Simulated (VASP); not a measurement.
Level of theory: PBEsol GGA, VASP's PBE PAW potentials (set 64) (plane waves; VASP 6.6.1).

VASP ran on this input.

### POSCAR
```
KCl
4.4202660
  0.0000000000   0.7071068044   0.7071068044
  0.7071068044   0.0000000000   0.7071068044
  0.7071068044   0.7071068044   0.0000000000
K Cl
1 1
Direct
  0.0000000000   0.0000000000   0.0000000000
  0.5000000000   0.5000000000   0.5000000000
```

INCAR:
```
SYSTEM = KCl
PREC = Accurate
ENCUT = 400
EDIFF = 1E-7
NELM = 100
ALGO = Normal
LREAL = .FALSE.
LASPH = .TRUE.
ISMEAR = 0
SIGMA = 0.01
GGA = PS
LWAVE = .FALSE.
LCHARG = .FALSE.
LOPTICS = .TRUE.
NBANDS = 36
NEDOS = 1001
CSHIFT = 0.1
```

File KPOINTS:
```
Automatic mesh
0
Gamma
9 9 9
0 0 0
```

POTCAR, in this order: K_sv Cl (PBE.64 set). Program: vasp_std.

Output

OSZICAR:
```
       N       E                     dE             d eps       ncg     rms          rms(c)
DAV:   1     0.106142362932E+03    0.10614E+03   -0.50445E+03  2520   0.328E+02
DAV:   2    -0.305783250552E+01   -0.10920E+03   -0.99741E+02  3112   0.124E+02
DAV:   3    -0.716890029246E+01   -0.41111E+01   -0.40735E+01  3140   0.212E+01
DAV:   4    -0.726847971870E+01   -0.99579E-01   -0.99460E-01  3536   0.284E+00
DAV:   5    -0.726910739873E+01   -0.62768E-03   -0.62766E-03  3048   0.189E-01    0.332E+00
DAV:   6    -0.702623288710E+01    0.24287E+00   -0.64249E-02  3292   0.131E+00    0.277E+00
DAV:   7    -0.701373198397E+01    0.12501E-01   -0.32266E-02  3208   0.739E-01    0.152E+00
DAV:   8    -0.702247760538E+01   -0.87456E-02   -0.77497E-03  2952   0.343E-01    0.117E-01
DAV:   9    -0.702337061866E+01   -0.89301E-03   -0.44253E-04  3360   0.826E-02    0.991E-02
DAV:  10    -0.702392849935E+01   -0.55788E-03   -0.38717E-04  2848   0.635E-02    0.221E-02
DAV:  11    -0.702393168807E+01   -0.31887E-05   -0.76262E-06  3164   0.927E-03    0.148E-02
DAV:  12    -0.702393377631E+01   -0.20882E-05   -0.25989E-06  2880   0.658E-03    0.418E-03
DAV:  13    -0.702393419191E+01   -0.41560E-06   -0.17808E-07  3152   0.184E-03    0.149E-03
DAV:  14    -0.702393424787E+01   -0.55961E-07   -0.30940E-08  2656   0.642E-04
   1 F= -.70239342E+01 E0= -.70239342E+01  d E =-.556970E-32
 imaginary and real dielectric function
```

### OUTCAR
```
------------------------ aborting loop because EDIFF is reached ----------------------------------------
  FORCE on cell =-STRESS in cart. coord.  units (eV):
  Direction    XX          YY          ZZ          XY          YZ          ZX
  --------------------------------------------------------------------------------------
  Total       -0.0033372     -0.0033372     -0.0033372     -0.0000000      0.0000000      0.0000000
  in kB       -0.0875508     -0.0875508     -0.0875508     -0.0000000      0.0000000      0.0000000
  external PRESSURE =      -0.0875508 kB  Pullay stress =       0.0000000 kB
  volume of cell :       61.07
      direct lattice vectors                 reciprocal lattice vectors
     0.000000000  3.125600166  3.125600166    -0.159969277  0.159969277  0.159969277
     3.125600166  0.000000000  3.125600166     0.159969277 -0.159969277  0.159969277
     3.125600166  3.125600166  0.000000000     0.159969277  0.159969277 -0.159969277
  FREE ENERGIE OF THE ION-ELECTRON SYSTEM (eV)
  ---------------------------------------------------
  free  energy   TOTEN  =        -7.0239342479 eV

  energy  without entropy=       -7.0239342479  energy(sigma->0) =       -7.02393425

 plasma frequency squared (from intraband transitions) (eV^2)
  --------------------------------------------------------------------------------------
       0.000      -0.000      -0.000
      -0.000       0.000      -0.000
      -0.000      -0.000       0.000

 plasma frequency squared (from interband transitions, int dw w eps(2)(w)) (eV^2)
  --------------------------------------------------------------------------------------
     285.896       0.000      -0.000       0.000      -0.000      -0.000
      -0.000      -0.000     285.896       0.000      -0.000      -0.000
      -0.000       0.000      -0.000       0.000     285.896       0.000
```
(Selected blocks of OUTCAR.)

OUTCAR:
```
 val. band max:       -1.8253492068   @ k =   0.0000   0.0000   0.0000

 cond. band min:       3.2601761019   @ k =   0.0000   0.0000   0.0000


 Fermi energy:        -1.7456014030

 k-point     1 :       0.0000    0.0000    0.0000
  band No.  band energies     occupation
      1     -28.8224      2.00000
      2     -13.9412      2.00000
      3     -12.3489      2.00000
      4     -12.3489      2.00000
      5     -12.3489      2.00000
      6      -1.8253      2.00000
      7      -1.8253      2.00000
      8      -1.8253      2.00000
      9       3.2602      0.00000
     10       6.4755      0.00000
     11       6.4755      0.00000
     12       6.4755      0.00000
     13       7.3739      0.00000
     14       7.3739      0.00000
     15      10.9897      0.00000
     16      14.7617      0.00000
     17      14.7617      0.00000
     18      14.7617      0.00000
     19      16.2803      0.00000
     20      16.2803      0.00000
     21      16.2803      0.00000
     22      17.4284      0.00000
     23      17.4284      0.00000
     24      20.0850      0.00000
     25      20.0850      0.00000
     26      20.0850      0.00000
     27      21.8591      0.00000
     28      24.6491      0.00000
     29      24.6491      0.00000
     30      25.0541      0.00000
     31      25.0541      0.00000
     32      25.0541      0.00000
     33      26.3675      0.00000
     34      26.3675      0.00000
     35      26.3675      0.00000
     36      29.0242      0.00000

 k-point     2 :       0.1111    0.0000    0.0000
  band No.  band energies     occupation
      1     -28.8210      2.00000
      2     -13.9663      2.00000
      3     -12.3501      2.00000
      4     -12.3501      2.00000
      5     -12.3171      2.00000
      6      -1.9904      2.00000
      7      -1.8693      2.00000
      8      -1.8693      2.00000
      9       3.5704      0.00000
     10       6.3685      0.00000
     11       6.6351      0.00000
     12       6.6351      0.00000
...
```

The compound is KCl in the rock salt structure. It was relaxed first.
